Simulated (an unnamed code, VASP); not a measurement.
# Os (Os(0001)) in two plane-wave programs

Aim: how closely do two programs agree when they are given the same cell, functional and k mesh?

Main program and level: unnamed code; plane waves, with VASP 6.6.1 beside it; single point at PBEsol, single point at LDA and single point at PBEsol, spin-orbit coupling.

In doubt: too few empty bands were carried, so the values of those runs are not to be relied on.

### 1. Set-up

The cell holds 7 atoms: 7 Os. Its edges and angles: a = 2.740 Å, b = 2.740 Å, c = 20.979 Å, α = 90.0°, β = 90.0°, γ = 60.0°. Vacuum lies along c.

Coordinates:

```cif
data_structure
_symmetry_space_group_name_H-M 'P 1'
_symmetry_Int_Tables_number 1
_cell_length_a 2.7400
_cell_length_b 2.7400
_cell_length_c 20.9794
_cell_angle_alpha 90.000
_cell_angle_beta 90.000
_cell_angle_gamma 60.000
_cell_volume 136.40
loop_
_atom_site_label
_atom_site_type_symbol
_atom_site_fract_x
_atom_site_fract_y
_atom_site_fract_z
_atom_site_occupancy
Os1 Os 0.00000 0.00000 0.19066 1
Os2 Os 0.66667 0.66667 0.29378 1
Os3 Os 0.00000 0.00000 0.39689 1
Os4 Os 0.66667 0.66667 0.50000 1
Os5 Os 0.00000 0.00000 0.60311 1
Os6 Os 0.66667 0.66667 0.70622 1
Os7 Os 0.00000 0.00000 0.80934 1
```

### 2. The unnamed code: single point, PBEsol

The unnamed code runs on its default PAW (the set named soft_2) files.

With cell and atoms fixed, the geometry can't cause a difference; cores, projectors, grids and the points listed under the comparison can.

input.yaml

```yaml
crystal:
  lattice:
    - [2.74, 0.0, 0.0]
    - [1.37, 2.3729096064, 0.0]
    - [0.0, 0.0, 20.97938]
  atoms:
    - { symbol: Os, position: [0.0, 0.0, 0.1906634038] }
    - { symbol: Os, position: [0.6666666667, 0.6666666667, 0.2937756025] }
    - { symbol: Os, position: [0.0, 0.0, 0.3968878013] }
    - { symbol: Os, position: [0.6666666667, 0.6666666667, 0.5] }
    - { symbol: Os, position: [0.0, 0.0, 0.6031121987] }
    - { symbol: Os, position: [0.6666666667, 0.6666666667, 0.7062243975] }
    - { symbol: Os, position: [0.0, 0.0, 0.8093365962] }
hamiltonian:
  xc: pbesol
  pseudopotentials: { kind: paw }
kpoints:
  mp_grid: { grid: [12, 12, 1] }
scf:
  occupations: { method: methfessel_paxton, width: 0.1 }
  n_extra_bands: 5
efield:
  axis: 3
  dipole_correction: true
  ramp_width: 0.04
output:
  forces: true
  eigenvalues: true
  write_density: true
  write_potential: true
  elf: true
  volumetric_format: npy
```

Started as:

```console
> dft run input.yaml --threads 4 --pin off --max-ram 9216MiB --backend cpu --events-out ev --progress --plain --runs-dir out
```

Numbers of over 12 decimals in the logs are rounded to 6 here.

What it wrote:

```text
scf.n_extra_bands = 5 over 56 filled bands (N_el = 112.0): the run solves 61 bands
Engine: dft, x86_64-unknown-linux-gnu
Pseudopotentials: kind: paw
Pseudopotential: Os, paw, valence charge 16, recommended cutoff 420 eV (normal), Os.paw
Functional definition: PBEsol
  exchange = pbesol_x
  correlation = pbesol_c
Crystal: 7 atoms, lattice volume = 136.403 Å³
Basis set: ecut = 420 eV, 2681 PW (Γ), exchange–correlation on 40×40×288 points (8 copies of the dense FFT grid, shifted against one another)
Bands: 61, of which v1, the nominal top of the filled ones, is band 56 counted from 1 (55 counted from 0)
Symmetry: 6 space group operations
k-points: 19 of 144 (time reversal used)
Non-local potential: Os, projectors of the file, l = 0: 3, l = 1: 2, l = 2: 2, l = 3: 1
PAW form: soft (Blöchl's): semilocal exchange-correlation on the pseudo side does not see the compensation charge
PAW frozen core: Os, regenerated for the run's functional, and the local potential with it (the file was generated under x = pbe(κ = 0.804, μ = 0.219515), c = pbe(β = 0.066725))
PAW one-centre angular grid: Os, 590 points (default); XC on 64 Gauss nodes
Initial density: superposition of atomic densities (neutral atoms: chi_scale 0, normalization atom), corrected by the library's trained network
Initial wavefunctions: pseudopotential atomic-orbital guess
Functional: x = pbesol(κ = 0.804, μ = 0.123457), c = pbesol(β = 0.046)
SCF iter   1: F=—  HF=-78754.552719 eV  |F-HF|=—  |Δ(HF+E_count)|=         —  Δρ=1.03e-2  dr2=7.08e-1  ethr=1.77e-3  p=0.000 e·Å  D=2.34e-13 V/Å  ΔV_dip=-0.00 eV  dr2_dipole=3.81e-5  V_vac-E_F(+/−)=5.67/5.69 eV  ⟨swp⟩=7.2  Hψ=4703  notcnv=0
efield: sawtooth ramp at fractional position 0.9800 (placed from the atoms, in the widest stretch of the axis that holds none; the zero of the levels goes with the place), width 0.0400; the density the first Hamiltonian is built on has a dipole p = 0.000 e·Å; the dipole correction subtracts the counter field D = 2.34e-13 V/Å, which shifts the + side's vacuum level by -0.00 eV against the − side's; the planar-averaged density in the ramp window peaks in size at 2.1e-3 e/Å³
preconditioner: auto → LDOS  [metal: Δε(μ)=0.035 eV  Ē_g=5.020 eV  σ=0.100 eV  W_gap=0.29  n_scr=16 (ndim 8)  ℏωp=23.8 eV  f_vac=0.225  D(μ)=4.66/eV (n_scr^D=16)  β→1.0]
SCF iter   2: F=—  HF=-78754.551787 eV  |F-HF|=—  |Δ(HF+E_count)|=   9.32e-4  S|Δr|=    0.00e0  Δρ=6.27e-3  dr2=1.65e-1  ethr=6.32e-4  p=0.000 e·Å  D=2.55e-5 V/Å  ΔV_dip=-0.00 eV  dr2_dipole=8.69e-5  V_vac-E_F(+/−)=5.46/5.47 eV  ⟨swp⟩=2.1  Hψ=1914  notcnv=0  defer=17
SCF iter   3: F=—  HF=-78754.532045 eV  |F-HF|=—  |Δ(HF+E_count)|=   1.97e-2  S|Δr|=    0.00e0  Δρ=1.47e-3  dr2=1.21e-2  ethr=1.47e-4  p=0.000 e·Å  D=1.08e-6 V/Å  ΔV_dip=-0.00 eV  dr2_dipole=3.08e-6  V_vac-E_F(+/−)=5.51/5.53 eV  ⟨swp⟩=3.2  Hψ=2324  notcnv=0  defer=17
SCF iter   4: F=—  HF=-78754.530924 eV  |F-HF|=—  |Δ(HF+E_count)|=   1.12e-3  S|Δr|=    0.00e0  Δρ=4.08e-4  dr2=9.18e-4  ethr=1.08e-5  p=-0.000 e·Å  D=-3.43e-6 V/Å  ΔV_dip=0.00 eV  dr2_dipole=1.30e-7  V_vac-E_F(+/−)=5.49/5.50 eV  ⟨swp⟩=2.4  Hψ=1807  notcnv=0  defer=17
SCF iter   5: F=—  HF=-78754.530904 eV  |F-HF|=—  |Δ(HF+E_count)|=   1.99e-5  S|Δr|=    0.00e0  Δρ=1.28e-4  dr2=1.44e-5  ethr=8.20e-7  p=-0.000 e·Å  D=-2.17e-6 V/Å  ΔV_dip=0.00 eV  dr2_dipole=3.14e-8  V_vac-E_F(+/−)=5.48/5.50 eV  ⟨swp⟩=2.1  Hψ=1744  notcnv=0  defer=17
SCF iter   6: F=—  HF=-78754.530902 eV  |F-HF|=—  |Δ(HF+E_count)|=   1.80e-6  S|Δr|=    0.00e0  Δρ=4.15e-5  dr2=4.87e-6  ethr=1.28e-8  p=-0.000 e·Å  D=-6.24e-7 V/Å  ΔV_dip=0.00 eV  dr2_dipole=8.15e-9  V_vac-E_F(+/−)=5.48/5.49 eV  ⟨swp⟩=3.2  Hψ=2599  notcnv=0  defer=5
SCF iter   7: F=—  HF=-78754.530903 eV  |F-HF|=—  |Δ(HF+E_count)|=   1.18e-6  S|Δr|=    0.00e0  Δρ=1.11e-5  dr2=1.84e-7  ethr=4.35e-9  p=-0.000 e·Å  D=-3.72e-7 V/Å  ΔV_dip=0.00 eV  dr2_dipole=1.53e-10  V_vac-E_F(+/−)=5.48/5.49 eV  ⟨swp⟩=2.3  Hψ=1610  notcnv=0  defer=5
SCF iter   8: F=-78754.530903 eV  HF=-78754.530903 eV  |F-HF|=9.05e-9  |Δ(HF+E_count)|=   5.78e-8  S|Δr|=    0.00e0  Δρ=3.92e-6  dr2=2.78e-8  ethr=8.93e-11  p=-0.000 e·Å  D=-1.79e-7 V/Å  ΔV_dip=0.00 eV  dr2_dipole=2.92e-11  V_vac-E_F(+/−)=5.48/5.49 eV  ⟨swp⟩=14.2  Hψ=9857  notcnv=0
WARN: the bands leave out some 5.561e-2 electrons a cell, over the threshold 1e-3 (by scf.eigensolver.empty_state_threshold): the first level above them, at 17.0964 eV, would hold 6.886e-1 of 2 at k-index 2, k = (0.0000, 0.1667, 0.0000) — raise scf.n_extra_bands (try 68 bands in all)
WARN: efield: at this solve's end the planar-averaged density reaches 2.69e-3 e/Å³ inside the ramp window [0.9323, 0.0677] (bound 1e-5 e/Å³); the window's nearer edge stands 2.58 Å from this solve's nearest atom along the axis. Its work functions, free energy, forces, stress, dipole, levels and responses can be off, and this figure does not tell by how much. The cell may have no vacuum along `efield.axis`. A short vacuum, a low `basis.ecutwfc` or `basis.ecutrho_ratio` and negative occupations (`scf.occupations.method`) can put density there. See the manual's quickstart, § The vacuum guard
SCF 1 converged in 8 iterations: F = -78754.530903 eV  dr2 = 2.78e-8
  greatest PAW one-centre occupation: 1.000 electrons in one spin orbital (limit 2), on the Os atom at site 3 (counted from 0), in its partial waves of l = 0
WARN: The output density's exchange-correlation potential varies sharply where the density is thin. Do not read a vacuum level from v_tot or v_xc, or from such a field of the output density. On a cell that repeats whose density bears no net charge and no dipole along the vacuum's axis use v_es (v_loc + v_h of the components); under efield.dipole_correction with no amplitude use v_es + v_field, which holds any externa [...]
SCF converged after 8 iterations
Stability not checked: this state was not tested for a lower state beside it, because cold or Methfessel-Paxton smearing, or corrected tetrahedra, fill the levels in a way that the test cannot read (fill_not_monotonic; see scf.lower_state_search)
Free energy (F): -78754.530903 eV
Harris-Foulkes:  -78754.530903 eV  (|F-HF|=9.05e-9)
Internal energy: -78754.531360 eV  (E = F + TS)
E sigma→0 (E₀):  -78754.531018 eV
Entropy (-TS):   0.000457 eV (0.065 meV/atom)
Fermi energy:    17.077639 eV
Dipole field:    D = 0.000009 V/Å  (p = 0.000007 e·Å, saw-weighted, corrected)
Work function:   Φ+ = 5.4788 eV (in doubt: plateau slope 2.8e-1 eV/Å)   Φ− = 5.4926 eV (in doubt: plateau slope 1.9e-1 eV/Å)
Levels:          The Fermi level and band energies are counted from a zero that moves with the ramp; work functions are not
Vacuum region:   at the solve's end the planar-averaged density reaches 2.69e-3 e/Å³ inside the ramp window [0.9323, 0.0677] (bound 1e-5 e/Å³)
--- Per-component energies (eV) ---
  E_band       = -1442.184654
  E_kinetic    = 3925.034990
  E_local      = -54346.972806  (includes V_loc(G=0)·N_el)
  E_nonlocal   = 8.265795
  E_hartree    = 26216.844112
  E_xc         = -1851.254220
  E_vxc        = -1979.195314  (∫ρ·V_xc dr)
  E_paw        = -62158.394437  (= ΣΔE_a)
  E_vpaw       = -1483.007927  (= ΣTr[D̂ρ^β])
  E_aug_tail   = -0.000610  (compensation charges beyond the density's cutoff)
  E_efield     = 0.000000  (sawtooth field / dipole correction)
  E_vefield    = 0.000000  (∫n·V_field dr)
  E_ewald      = 9450.210285
  E_core_change = 1.735531  (= ΣΔE_core)
  E_smearing   = 0.000457  (= −TS)
  E_closure    = 0.000000  (closes the sum)
  Σ components = -78754.530903   (vs F -78754.530903, Δ=0.00e0)
--- Forces (eV/Å), atoms counted from 1 ---
  atom   1  Os     0.00000000     0.00000000     1.16384110
  atom   2  Os    -0.00000000    -0.00000000    -0.73801978
  atom   3  Os    -0.00000000     0.00000000    -0.43606059
  atom   4  Os    -0.00000000    -0.00000000    -0.00000421
  atom   5  Os    -0.00000000     0.00000000     0.43606754
  atom   6  Os     0.00000000    -0.00000000     0.73801512
  atom   7  Os    -0.00000000     0.00000000    -1.16383758
  max |Σ_I F_I| component: 1.60e-6 eV/Å
--- Band table (eV; the first three rows and the last of 19) ---
  k-point 0: bands = [... 52 lower, 14.9046, 14.9046, 15.5648, 15.8003, 15.8003, 16.4926, 16.4926, 16.9140, ... 1 higher]
  k-point 1: bands = [... 52 lower, 14.9633, 15.1157, 15.3572, 15.6691, 15.7021, 16.1790, 16.4062, 16.5200, ... 1 higher]
  k-point 2: bands = [... 52 lower, 15.1465, 15.2127, 15.3185, 15.6824, 15.6943, 15.9291, 16.1917, 16.4075, ... 1 higher]
  k-point 18: bands = [... 52 lower, 15.7543, 16.4621, 17.5574, 17.9591, 17.9739, 18.5699, 18.5709, 18.6139, ... 1 higher]
```

It took 3.5 s on 4 threads of Intel Xeon Platinum 8488C (Sapphire Rapids), shared host; peak memory 0.61 GiB.

(Part 1 of 3 ends here.)

[Lines on the potential files, build, host, timing and source positions are cut from VASP's logs without a mark.]

[Logs are printed without paths, hosts, clocks, repeated set-up lines and the standing remarks that a program may print on its own settings, such as how far it seeks lower states.]

[Hosts, paths, dates, database ids (printed as entryN), source tags and the programs' standing remarks are cut or masked in the printed files.]

[The remark on too few empty bands rests on warnings of the unnamed-code runs; the VASP runs of these pairs gave none.]
